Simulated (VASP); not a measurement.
# C in VASP: a series of runs

One slab, C, is run at these levels: PBE+D3(BJ); tasks: single point, relaxation of the atoms.

Program: VASP 6.6.1. These are calculated values, not measurements. Logs are shortened: lines on timing, memory, paths and dates and some standing lists are left out, and cuts for length are marked.

**1. Starting point**

The cell holds a slab with vacuum, 18 atoms: a = 7.398 Å, b = 7.398 Å, c = 13.000 Å, α = 90.00°, β = 90.00°, γ = 120.00°.

The cell was built by a generator and needn't be a form met in nature.

**2. Single point, PBE+D3(BJ)**

The input, INCAR:

```
PREC = Accurate
ENCUT = 520
EDIFF = 1E-6
ISMEAR = -1
SIGMA = 0.05
LREAL = Auto
LASPH = True
NELM = 100
ALGO = Normal
ISIF = 2
LWAVE = False
LCHARG = False
GGA = PE
IVDW = 12
NBANDS = 51
```

The input, KPOINTS:

```
Automatic mesh
0
Gamma
  2 2 1
```

The input, POSCAR:

```
C
1.0
    7.3980000363      0.0000000000      0.0000000000
   -3.6990000181      6.4068559686      0.0000000000
    0.0000000000      0.0000000000     13.0000000000
C
18
Direct
    0.0000000000      0.0000000000      0.0769231000
    0.2222222222      0.1111111111      0.0769231000
    0.0000000000      0.3333333333      0.0769231000
    0.2222222222      0.4444444444      0.0769231000
    0.0000000000      0.6666666667      0.0769231000
    0.2222222222      0.7777777778      0.0769231000
    0.3333333333      0.0000000000      0.0769231000
    0.5555555556      0.1111111111      0.0769231000
    0.3333333333      0.3333333333      0.0769231000
    0.5555555556      0.4444444444      0.0769231000
    0.3333333333      0.6666666667      0.0769231000
    0.5555555556      0.7777777778      0.0769231000
    0.6666666667      0.0000000000      0.0769231000
    0.8888888889      0.1111111111      0.0769231000
    0.6666666667      0.3333333333      0.0769231000
    0.8888888889      0.4444444444      0.0769231000
    0.6666666667      0.6666666667      0.0769231000
    0.8888888889      0.7777777778      0.0769231000
```

Potentials or basis: VASP PAW PBE potentials, release 64 (C).

The run is started by

```bash
cat potpaw_PBE.64/C/POTCAR > POTCAR
mpirun -np 1 vasp_std > vasp.out
```

OUTCAR:

```text
PREC = Accurate
   ENCUT = 520
   EDIFF = 1E-6
   ISMEAR = -1
   LREAL = Auto
   LASPH = True
   NELM = 100
   ISIF = 2
   GGA = PE
   IVDW = 12
 IVDW          = 12

 ion  position               nearest neighbor table
   1  0.000  0.000  0.077-  18 1.42  14 1.42   2 1.42
   2  0.222  0.111  0.077-   9 1.42   7 1.42   1 1.42
   3  0.000  0.333  0.077-  14 1.42  16 1.42   4 1.42
   4  0.222  0.444  0.077-   9 1.42   3 1.42  11 1.42
   5  0.000  0.667  0.077-  18 1.42   6 1.42  16 1.42
   6  0.222  0.778  0.077-   7 1.42  11 1.42   5 1.42
[... 10 lines left out ...]
  17  0.667  0.667  0.077-  12 1.42  18 1.42  10 1.42
  18  0.889  0.778  0.077-   1 1.42   5 1.42  17 1.42

  LATTYP: Found a hexagonal cell.
 ALAT       =     7.3980000363
 C/A-ratio  =     1.7572316756

  Lattice vectors:

 A1 = (   7.3980000363,   0.0000000000,   0.0000000000)
 A2 = (  -3.6990000181,   6.4068559686,   0.0000000000)
 A3 = (   0.0000000000,   0.0000000000,  13.0000000000)

Analysis of symmetry for initial positions (statically):
=====================================================================
 Subroutine PRICEL returns following result:

  LATTYP: Found a hexagonal cell.
 ALAT       =     2.4660000119
 C/A-ratio  =     5.2716950274

  Lattice vectors:

 A1 = (   2.4660000119,   0.0000000000,   0.0000000000)
 A2 = (  -1.2330000059,   2.1356186560,   0.0000000000)
 A3 = (   0.0000000000,   0.0000000000,  13.0000000000)

   9 primitive cells build up your supercell.

 Routine SETGRP: Setting up the symmetry group for a
 hexagonal supercell.

 Subroutine GETGRP returns: Found 24 space group operations
 (whereof  6 operations were pure point group operations)
 out of a pool of 24 trial point group operations.

The static configuration has the point symmetry C_3v.
 The point group associated with its full space group is D_6h.

Analysis of symmetry for dynamics (positions and initial velocities):
=====================================================================
 Subroutine PRICEL returns following result:

  LATTYP: Found a hexagonal cell.
 ALAT       =     2.4660000119
 C/A-ratio  =     5.2716950274

  Lattice vectors:

 A1 = (   2.4660000119,   0.0000000000,   0.0000000000)
 A2 = (  -1.2330000059,   2.1356186560,   0.0000000000)
 A3 = (   0.0000000000,   0.0000000000,  13.0000000000)

   9 primitive cells build up your supercell.

 Routine SETGRP: Setting up the symmetry group for a
 hexagonal supercell.

 Subroutine GETGRP returns: Found 24 space group operations
 (whereof  6 operations were pure point group operations)
 out of a pool of 24 trial point group operations.

The dynamic configuration has the point symmetry C_3v.
 The point group associated with its full space group is D_6h.

 Subroutine INISYM returns: Found 24 space group operations
 (whereof  6 operations are pure point group operations),
 and found     9 'primitive' translations

----------------------------------------------------------------------------------------

                                     Primitive cell

  volume of cell :      68.4637

  direct lattice vectors                    reciprocal lattice vectors
     2.466000012  0.000000000  0.000000000     0.405515002  0.234124196  0.000000000
    -1.233000006  2.135618656  0.000000000     0.000000000  0.468248391  0.000000000
     0.000000000  0.000000000 13.000000000     0.000000000  0.000000000  0.076923077

  length of vectors
     2.466000012  2.466000012 13.000000000     0.468248391  0.468248391  0.076923077

  position of ions in fractional coordinates (direct lattice)
     0.000000000  0.000000000  0.076923100
     0.666666667  0.333333333  0.076923100

  ion indices of the primitive-cell ions
   primitive index   ion index
                 1           1
                 2          14

----------------------------------------------------------------------------------------

 KPOINTS: Automatic mesh

Automatic generation of k-mesh.
 Grid dimensions read from file:
 generate k-points for:    2    2    1

 Generating k-lattice:

  Cartesian coordinates                     Fractional coordinates (reciprocal lattice)
     0.067585834  0.039020699  0.000000000     0.500000000  0.000000000  0.000000000
     0.000000000  0.078041399  0.000000000     0.000000000  0.500000000  0.000000000
     0.000000000  0.000000000  0.076923077     0.000000000  0.000000000  1.000000000

  Length of vectors
     0.078041399  0.078041399  0.076923077

  Shift w.r.t. Gamma in fractional coordinates (k-lattice)
     0.000000000  0.000000000  0.000000000

 Subroutine IBZKPT returns following result:
 ===========================================

 Found      2 irreducible k-points:

 Following reciprocal coordinates:
            Coordinates               Weight
  0.000000  0.000000  0.000000      1.000000
  0.500000  0.000000  0.000000      3.000000
   k-points           NKPTS =      2   k-points in BZ     NKDIM =      2   number of bands    NBANDS=     51
   number of dos      NEDOS =    301   number of ions     NIONS =     18
   total plane-waves  NPLWV = 307328
   dimension x,y,z NGX =    56 NGY =   56 NGZ =   98
   dimension x,y,z NGXF=   112 NGYF=  112 NGZF=  196
   ions per type =              18
   NGX,Y,Z   is equivalent  to a cutoff of  12.58, 12.58, 12.53 a.u.
   NGXF,Y,Z  is equivalent  to a cutoff of  25.17, 25.17, 25.06 a.u.
 SYSTEM =  unknown system
   PREC   = accura    normal or accurate (medium, high low for compatibility)
   ISTART =      0    job   : 0-new  1-cont  2-samecut
   ICHARG =      2    charge: 1-file 2-atom 10-const
   ISPIN  =      1    spin polarized calculation?
   LNONCOLLINEAR =      F non collinear calculations
   LSORBIT =      F    spin-orbit coupling
   LASPH  =      T    aspherical Exc in radial PAW
   ENCUT  =  520.0 eV  38.22 Ry    6.18 a.u.  13.76 13.76 24.17*2*pi/ulx,y,z
   NELM   =    100;   NELMIN=  2; NELMDL= -5     # of ELM steps
   EDIFF  = 0.1E-05   stopping-criterion for ELM
   LREAL  =      T    real-space projection
   EDIFFG = 0.1E-04   stopping-criterion for IOM
   NSW    =      0    number of steps for IOM
   IBRION =     -1    ionic relax: 0-MD 1-quasi-New 2-CG
   NFREE  =      0    steps in history (QN), initial steepest desc. (CG)
   ISIF   =      2    stress and relaxation
   ISYM   =      2    0-nonsym 1-usesym 2-fastsym
   POTIM  = 0.5000    time-step for ionic-motion
   TEBEG  =    0.0;   TEEND  =   0.0 temperature during run
   PSTRESS=    0.0 pullay stress
   NELECT =      72.0000    total number of electrons
   NUPDOWN=      -1.0000    fix difference up-down
   EMIN   =  10.00;   EMAX   =-10.00  energy-range for DOS
   EFERMI =   0.00;   METHOD = LEGACY
   ISMEAR =    -1;   SIGMA  =   0.05  broadening in eV -4-tet -1-fermi 0-gaus
   EFERMI_NEDOS =   21; number of points for ismear=-14 and -15
   IALGO  =     38    algorithm
   IMIX   =      4    mixing-type and parameters
     AMIX     =   0.40;   BMIX     =  1.00
     AMIX_MAG =   1.60;   BMIX_MAG =  1.00
  volume/ion in A,a.u.               =      34.23       231.01
  Fermi-wavevector in a.u.,A,eV,Ry     =   0.800359  1.512459  8.715544  0.640574
  Thomas-Fermi vector in A             =   1.907639
   LORBIT       =      0    0 simple, 1 ext, 2 COOP (PROOUT), +10 PAW based schemes
   GGA     = PE    functional components
   LHFCALC =     F    Hartree Fock is set to
   AEXX    =    0.0000 exact exchange contribution
   IVDW    =    12    specifies the selected vdW correction
   LEPSILON=     F    determine dielectric tensor
   LRPA    =     F    only Hartree local field effects (RPA)
 non-spin polarized calculation
  energy-cutoff  :      520.00
  volume of cell :      616.17
 maximum number of plane-waves:     16651
 NGX is ok and might be reduce to    56
   NGX = 27   NGY = 27   NGZ = 49

 number of electron      71.9999999 magnetization

 Free energy of the ion-electron system (eV)
  ---------------------------------------------------
  ext. energy  EPLUGINS =         0.00000000
  ---------------------------------------------------
  free energy    TOTEN  =      -165.62804601 eV

  energy without entropy =     -165.55873129  energy(sigma->0) =     -165.59338865

 E-fermi :  -1.9327     XC(G=0):  -3.2965

 val. band max:       -1.9327041314   @ k =   0.0000   0.0000   0.0000
 cond. band min:      -1.9327033270   @ k =   0.0000   0.0000   0.0000
 fundamental gap:      0.0000008044
 Fermi energy:        -1.9327037946

 k-point     1 :       0.0000    0.0000    0.0000
  band No.  band energies     occupation
      1     -21.4551      2.00000
      2     -18.8707      2.00000
      3     -18.8707      2.00000
      4     -18.8707      2.00000
      5     -18.8707      2.00000
      6     -18.8707      2.00000
[... 40 lines left out ...]
     47       3.0603      0.00000
     48       4.8450      0.00000

 k-point     2 :       0.5000    0.0000    0.0000
  band No.  band energies     occupation
      1     -20.8007      2.00000
      2     -20.8007      2.00000
      3     -19.5083      2.00000
      4     -19.5083      2.00000
      5     -17.0243      2.00000
      6     -17.0243      2.00000
[... 40 lines left out ...]
     47       3.9621      0.00000
     48       3.9694      0.00000
 [bands above 48 left out]

------------------------ aborting loop because EDIFF is reached ----------------------------------------

 Edisp (eV)   -1.59962

 E8    (eV) :    -0.4991

  FORCE on cell =-STRESS in cart. coord.  units (eV):
  Direction    XX          YY          ZZ          XY          YZ          ZX
  --------------------------------------------------------------------------------------
  -------------------------------------------------------------------------------------
  Total       1.08914     1.08914    -0.08737     0.00000     0.00000     0.00000
  in kB       2.83198     2.83198    -0.22718     0.00000     0.00000     0.00000
  external pressure =        1.81 kB  Pullay stress =        0.00 kB

 VOLUME and BASIS-vectors are now :
 -----------------------------------------------------------------------------
  energy-cutoff  :      520.00
  volume of cell :      616.17
      direct lattice vectors                 reciprocal lattice vectors
     7.398000036  0.000000000  0.000000000     0.135171667  0.078041399  0.000000000
    -3.699000018  6.406855969  0.000000000     0.000000000  0.156082797  0.000000000
     0.000000000  0.000000000 13.000000000     0.000000000  0.000000000  0.076923077

 POSITION                                       TOTAL-FORCE (eV/Angst)
 -----------------------------------------------------------------------------------
      0.00000      0.00000      1.00000         0.000000     -0.000000     -0.000000
      1.23300      0.71187      1.00000         0.000000      0.000000     -0.000000
     -1.23300      2.13562      1.00000         0.000000     -0.000000      0.000000
      0.00000      2.84749      1.00000        -0.000000      0.000000     -0.000000
     -2.46600      4.27124      1.00000         0.000000     -0.000000     -0.000000
     -1.23300      4.98311      1.00000        -0.000000      0.000000      0.000000
[... 10 lines left out ...]
      2.46600      4.27124      1.00000         0.000000     -0.000000      0.000000
      3.69900      4.98311      1.00000        -0.000000     -0.000000      0.000000
 -----------------------------------------------------------------------------------
    total drift:                               -0.000000      0.000000     -0.000047

  FREE ENERGIE OF THE ION-ELECTRON SYSTEM (eV)
  ---------------------------------------------------
  free  energy   TOTEN  =      -167.2276636493 eV

  energy  without entropy=     -167.1583489312  energy(sigma->0) =     -167.19300629
```

It took 83 s on 1 thread of AMD EPYC 9R45 (Zen 5), shared host; peak memory 0.53 GiB.

What came out:

```
Free energy                : -167.2277 eV
Band gap on the k mesh     : none (metal or under the smearing width)
Dispersion energy per atom : -0.089 eV
```

Levels at points of the mesh, in eV from the Fermi level:
| k point | band 32 | band 33 | band 34 | band 35 | band 36 | band 37 | band 38 | band 39 |
| --- | --- | --- | --- | --- | --- | --- | --- | --- |
| (0.00, 0.00, 0.00) | -4.62 | -3.05 | -3.05 | 0.00 | 0.00 | 0.00 | 0.00 | 3.23 |
| (0.50, 0.00, 0.00) | -2.65 | -2.65 | -2.65 | -2.65 | -2.36 | 1.68 | 2.52 | 2.52 |

Caveat: the k mesh is coarse (spacing up to 0.49 Å⁻¹), so the values aren't converged.

(Continued in part 2 of 2.)
